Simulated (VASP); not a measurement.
Computed with LDA (Ceperley-Alder, Perdew-Zunger) with spin-orbit coupling, VASP's LDA PAW potentials (set 64) (plane waves; VASP 6.6.1).

The input files of a VASP run:

**POSCAR**
```
ZnCl2
1
    3.5864713330     0.0000000000     0.0000000000
    0.0000000000     3.5864713330     0.0000000000
    0.0000000000    -0.0000000000    10.1593247306
Zn Cl
2 4
Direct
  0.0000000000   1.0000000000   0.0000000000
  0.5000000000   0.5000000000   0.5000000000
  0.5000000000   1.0000000000   0.1325475104
  0.5000000000   1.0000000000   0.6325475104
  0.0000000000   0.5000000000   0.3674524896
  0.0000000000   0.5000000000   0.8674524896
```

INCAR:
```
SYSTEM = ZnCl2
PREC = Accurate
ENCUT = 400
EDIFF = 1E-6
NELM = 100
ALGO = Normal
LREAL = .FALSE.
LASPH = .TRUE.
ISMEAR = 0
SIGMA = 0.05
LMAXMIX = 4
LWAVE = .FALSE.
LCHARG = .FALSE.
LSORBIT = .TRUE.
MAGMOM = 0 0 0 0 0 0 0 0 0 0 0 0 0 0 0 0 0 0
GGA_COMPAT = .FALSE.
```

KPOINTS:
```
Regular mesh
0
Gamma
 6 6 2
0 0 0
```

**KPOINTS_OPT**
```
k-points along high-symmetry lines
5
Line-mode
Reciprocal
  0.000000   0.000000   0.000000 ! GAMMA
  0.000000   0.500000   0.000000 ! X

  0.000000   0.500000   0.000000 ! X
  0.500000   0.500000   0.000000 ! M

  0.500000   0.500000   0.000000 ! M
  0.000000   0.000000   0.000000 ! GAMMA

  0.000000   0.000000   0.000000 ! GAMMA
  0.000000   0.000000   0.500000 ! Z

  0.000000   0.000000   0.500000 ! Z
  0.000000   0.500000   0.500000 ! R

  0.000000   0.500000   0.500000 ! R
  0.500000   0.500000   0.500000 ! A

  0.500000   0.500000   0.500000 ! A
  0.000000   0.000000   0.500000 ! Z

  0.000000   0.500000   0.000000 ! X
  0.000000   0.500000   0.500000 ! R

  0.500000   0.500000   0.000000 ! M
  0.500000   0.500000   0.500000 ! A
```

POTCAR, in this order: Zn Cl (LDA.64 set). Program: vasp_ncl.

What does the run give for the energy per atom (σ→0), band gap (over mesh and band path)?

```
Property                                    Result
----------------------------------  --------------
energy per atom (σ→0)               -3.250 eV/atom
band gap (over mesh and band path)         3.62 eV
```

OSZICAR:
```
...
DAV:  12    -0.195012846126E+02    0.41630E-04   -0.50944E-04  3448   0.656E-01    0.321E-02
DAV:  13    -0.195012809517E+02    0.36610E-05   -0.60943E-05  2792   0.690E-02    0.142E-02
DAV:  14    -0.195012786401E+02    0.23115E-05   -0.23656E-05  3542   0.764E-02    0.553E-03
DAV:  15    -0.195012787187E+02   -0.78602E-07   -0.94378E-06  3166   0.268E-02
   1 F= -.19501279E+02 E0= -.19501279E+02  d E =-.350240E-15  mag=    -0.0000    -0.0000     0.0000
       N       E                     dE             ncg
       N       E                     dE             ncg
       N       E                     dE             ncg
```

The structure comes from a computed database's ZnCl2 entry (P4_2/nmc); how it stands against other phases isn't given here. It was relaxed first, which changed the volume by -12 %.
